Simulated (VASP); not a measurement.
# NbW (Fm-3m) in VASP: further runs, part 2 of 2

VASP 6.6.1. Earlier steps stand in the parts before.

### Step 4. Single point, PBE

This run uses another cell than the first one, of 18.08 Å³/atom.

Contents of INCAR:

```
PREC     = Accurate       # precision mode
ENCUT    = 500            # plane-wave cutoff, eV
EDIFF    = 1E-6           # SCF threshold, eV
ISMEAR   = -1             # smearing method
SIGMA    = 0.05           # smearing width, eV
LREAL    = F              # projectors in reciprocal space
LASPH    = T              # aspherical terms in the spheres
NELM     = 120            # most SCF steps
ALGO     = Normal         # electronic algorithm
ISIF     = 2              # what is computed and relaxed
LWAVE    = F              # write WAVECAR
LCHARG   = T              # write CHGCAR
GGA      = PE             # functional
LELF     = T              # ELF
LVHAR    = T            
NBANDS   = 20             # bands
GGA_COMPAT= F
```

Contents of KPOINTS:

```
regular mesh
0
Gamma
  9 9 9
```

Contents of POSCAR:

```
NbW
1.0
    0.0000000000      2.6246442445      2.6246442445
    2.6246442445      0.0000000000      2.6246442445
    2.6246442445      2.6246442445      0.0000000000
Nb W
1 1
Direct
    0.0000000000      0.0000000000      0.0000000000
    0.5000000000      0.5000000000      0.5000000000
```

Potentials or basis: VASP PAW PBE potentials, release 64 (Nb_sv, W_sv).

The run is started by

```sh
cat potpaw_PBE.64/Nb_sv/POTCAR potpaw_PBE.64/W_sv/POTCAR > POTCAR
mpirun -np 1 vasp_std > vasp.out
```

OUTCAR:

```text
PREC = Accurate
   ENCUT = 500
   EDIFF = 1E-6
   ISMEAR = -1
   LREAL = F
   LASPH = T
   NELM = 120
   ISIF = 2
   GGA = PE

 ion  position               nearest neighbor table
   1  0.000  0.000  0.000-   2 2.62   2 2.62   2 2.62   2 2.62   2 2.62   2 2.62
   2  0.500  0.500  0.500-   1 2.62   1 2.62   1 2.62   1 2.62   1 2.62   1 2.62

  LATTYP: Found a face centered cubic cell.
 ALAT       =     5.2492884890

  Lattice vectors:

 A1 = (   0.0000000000,   2.6246442445,   2.6246442445)
 A2 = (   2.6246442445,   0.0000000000,   2.6246442445)
 A3 = (   2.6246442445,   2.6246442445,   0.0000000000)

Analysis of symmetry for initial positions (statically):
=====================================================================
 Subroutine PRICEL returns:
 Original cell was already a primitive cell.

 Routine SETGRP: Setting up the symmetry group for a
 face centered cubic supercell.

 Subroutine GETGRP returns: Found 48 space group operations
 (whereof 48 operations were pure point group operations)
 out of a pool of 48 trial point group operations.

The static configuration has the point symmetry O_h .
[... 156 lines left out ...]
  free energy    TOTEN  =       -20.73440996 eV

  energy without entropy =      -20.72690541  energy(sigma->0) =      -20.73065768

 E-fermi :  10.2523     XC(G=0): -12.5648

 val. band max:       10.1844311862   @ k =   0.3333   0.3333   0.0000
 cond. band min:      10.2945587178   @ k =  -0.4444   0.2222   0.1111
 fundamental gap:      0.1101275316
 Fermi energy:        10.2523216815

 k-point     1 :       0.0000    0.0000    0.0000
  band No.  band energies     occupation
      1     -63.3005      2.00000
      2     -44.1716      2.00000
      3     -27.5957      2.00000
      4     -27.5957      2.00000
      5     -27.5957      2.00000
      6     -20.2112      2.00000
[... 541 lines left out ...]
     19      16.4954      0.00000
     20      16.4954      0.00000

 [... further k-points ...]

------------------------ aborting loop because EDIFF is reached ----------------------------------------

  FORCE on cell =-STRESS in cart. coord.  units (eV):
  Direction    XX          YY          ZZ          XY          YZ          ZX
  --------------------------------------------------------------------------------------
  -------------------------------------------------------------------------------------
  Total        2.7074646      2.7074646      2.7074646     -0.0000000      0.0000000      0.0000000
  in kB      119.9587783    119.9587783    119.9587783     -0.0000000      0.0000000      0.0000000
  external PRESSURE =     119.9587783 kB  Pullay stress =       0.0000000 kB

 VOLUME and BASIS-vectors are now :
 -----------------------------------------------------------------------------
  energy-cutoff  :      500.00
  volume of cell :       36.16
      direct lattice vectors                 reciprocal lattice vectors
     0.000000000  2.624644244  2.624644244    -0.190502008  0.190502008  0.190502008
     2.624644244  0.000000000  2.624644244     0.190502008 -0.190502008  0.190502008
     2.624644244  2.624644244  0.000000000     0.190502008  0.190502008 -0.190502008

 POSITION                                       TOTAL-FORCE (eV/Angst)
 -----------------------------------------------------------------------------------
      0.00000      0.00000      0.00000        -0.000000      0.000000     -0.000000
      2.62464      2.62464      2.62464         0.000000     -0.000000      0.000000
 -----------------------------------------------------------------------------------
    total drift:                                0.000000      0.000000      0.000000

  FREE ENERGIE OF THE ION-ELECTRON SYSTEM (eV)
  ---------------------------------------------------
  free  energy   TOTEN  =       -20.7344099602 eV

  energy  without entropy=      -20.7269054058  energy(sigma->0) =      -20.73065768
```

stdout:

```text
POSCAR found type information on POSCAR NbW
 POSCAR found :  2 types and       2 ions
 scaLAPACK will be used
 LDA part: xc-table for (Slater+PW92), standard interpolation
 POSCAR, INCAR and KPOINTS ok, starting setup
 FFT: planning ... GRIDC
 FFT: planning ... GRID_SOFT
 FFT: planning ... GRID
 WAVECAR not read
 entering main loop
```

Wall time 16 s (1 thread of Intel Xeon 8481C, shared host); peak memory 0.17 GiB.

What came out:

* Free energy: -20.7344 eV
* Pressure: 12.0 GPa
* Band gap on the k mesh: zero (an odd number of electrons rules out a gap without spin polarisation)

Caveat: the cell stands under pressure; spin-orbit coupling is left out, which moves the levels of the heavy elements.

### Step 5. Summary

```tsv
task	level	cell	gap on the mesh (eV)	pressure (GPa)
single point	PBE	a = 3.789 Å, angles 60.0°, 2 atoms	none	0.0
relaxation of cell and atoms	PBEsol	relaxed to 20 GPa from a = 3.789 Å, angles 60.0°, 2 atoms	none	20.0
single point	PBE	a = 3.712 Å, angles 60.0°, 2 atoms	none	12.0
```

Alike in all rows: potentials or basis VASP PAW PBE potentials, release 64 (Nb_sv, W_sv); no spin polarisation; k mesh 9 × 9 × 9; cutoff (eV) 500; smearing fermi-dirac 0.05 eV.

Caveats: spin-orbit coupling is left out, which moves the levels of the heavy elements; the cell is relaxed towards a set pressure, so the run minimises the enthalpy, not the energy (at least some runs); the PAW data sets were made with another functional, which shifts forces and pressure a little (at least some runs); the cell stands under pressure (at least some runs).

Absolute energies hang on the potentials; compare differences alone.

The gap in the log of VASP goes by the Fermi energy; the results here count the filled bands.